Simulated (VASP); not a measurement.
OSZICAR of a VASP run on NbTl3Se4 (atoms displaced from the I-43m structure):

**OSZICAR**
```
       N       E                     dE             d eps       ncg     rms          rms(c)
DAV:   1     0.378862064124E+03    0.37886E+03   -0.27685E+04  1348   0.988E+02
DAV:   2    -0.900747969576E+01   -0.38787E+03   -0.37705E+03  1487   0.277E+02
DAV:   3    -0.389149976188E+02   -0.29908E+02   -0.29581E+02  1688   0.741E+01
DAV:   4    -0.404373991155E+02   -0.15224E+01   -0.15170E+01  2000   0.141E+01
DAV:   5    -0.404615018486E+02   -0.24103E-01   -0.24083E-01  1644   0.170E+00    0.108E+01
DAV:   6    -0.387546950069E+02    0.17068E+01   -0.95647E+00  1928   0.115E+01    0.594E+00
DAV:   7    -0.383171196135E+02    0.43758E+00   -0.34553E+00  1822   0.675E+00    0.401E+00
DAV:   8    -0.382268129720E+02    0.90307E-01   -0.46946E-01  1614   0.276E+00    0.123E+00
DAV:   9    -0.382304459876E+02   -0.36330E-02   -0.60042E-02  1734   0.989E-01    0.428E-01
DAV:  10    -0.382293562290E+02    0.10898E-02   -0.63403E-03  1721   0.371E-01    0.148E-01
DAV:  11    -0.382294624302E+02   -0.10620E-03   -0.10867E-03  1665   0.144E-01    0.393E-02
DAV:  12    -0.382294730360E+02   -0.10606E-04   -0.87979E-05  1766   0.374E-02    0.269E-02
DAV:  13    -0.382294678170E+02    0.52190E-05   -0.29622E-05  1571   0.248E-02    0.863E-03
DAV:  14    -0.382294684000E+02   -0.58298E-06   -0.33064E-06  1366   0.837E-03
   1 F= -.38229468E+02 E0= -.38229468E+02  d E =-.266086E-99
```

**Question.** Which electronic solver shows in the log?

**Answer.** It is blocked Davidson (ALGO = Normal, or the opening steps of other solvers). The INCAR had ALGO = Normal.

**Question.** Can the final energy be trusted as converged?

**Answer.** The calculation finished and met its thresholds. It stopped with EDIFF = 1E-6, NELM = 100 (PBEsol GGA, plane waves, VASP's PBE PAW potentials (set 64)).

The structure comes from a computed database's NbTl3Se4 entry (I-43m); how it stands against other phases isn't given here. The cell was not relaxed at this level, atoms are displaced from their ideal sites.
